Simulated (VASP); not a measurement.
Method: PBE GGA, VASP's PBE PAW potentials (set 64) (plane waves; VASP).

Input for VASP

POSCAR:
```
AlB2
1
    1.5050000000    -2.6067360000     0.0000000000
    1.5050000000     2.6067360000     0.0000000000
    0.0000000000     0.0000000000     3.2600000000
Al B
1 2
Direct
  0.0000000000   0.0000000000   0.0000000000
  0.3333330000   0.6666670000   0.5000000000
  0.6666670000   0.3333330000   0.5000000000
```

### INCAR
```
! general
SYSTEM  =  AlB2
PREC    =  Accurate
ENCUT   =  525
LREAL   =  F
LASPH   =  T

! electronic loop
EDIFF   =  1E-6
NELM    =  100
ALGO    =  Normal

! smearing
ISMEAR  =  1
SIGMA   =  0.1

! functional
GGA     =  PE

! ions
ISIF    =  2

! output
LWAVE   =  F
LCHARG  =  F
```

KPOINTS:
```
Automatic mesh
0
Gamma
11 11 9
0 0 0
```

POTCAR, in this order: Al B (PBE.64 set). Program: vasp_std.

Q: Estimate the energy per atom (σ→0), band gap (on the k-mesh).

A: 
```yaml
energy per atom (σ→0): -5.760 eV/atom
band gap (on the k-mesh): none (metal, semimetal or under 0.01 eV)
```

OSZICAR:
```
...
DAV:   5    -0.188090487936E+02   -0.10236E-05   -0.10228E-05  1824   0.168E-02    0.547E+00
DAV:   6    -0.174747368642E+02    0.13343E+01   -0.29019E+00  1448   0.101E+01    0.256E+00
DAV:   7    -0.172820452590E+02    0.19269E+00   -0.96054E-01  1768   0.578E+00    0.885E-01
DAV:   8    -0.172795507483E+02    0.24945E-02   -0.14057E-02  1416   0.132E+00    0.187E-01
DAV:   9    -0.172793706636E+02    0.18008E-03   -0.16113E-03  1800   0.250E-01    0.676E-02
DAV:  10    -0.172793616726E+02    0.89910E-05   -0.60497E-05  1648   0.615E-02    0.213E-02
DAV:  11    -0.172793621352E+02   -0.46255E-06   -0.33047E-06  1768   0.160E-02
   1 F= -.17279362E+02 E0= -.17279145E+02  d E =-.650598E-03
```

The compound is AlB2 in the AlB2 type structure. The cell was not relaxed at this level. The run is one of a series of settings (ENCUT = 525 against the base run), some of them coarse on purpose. The electron count is odd and the run is not spin-polarised, which forces a metal.
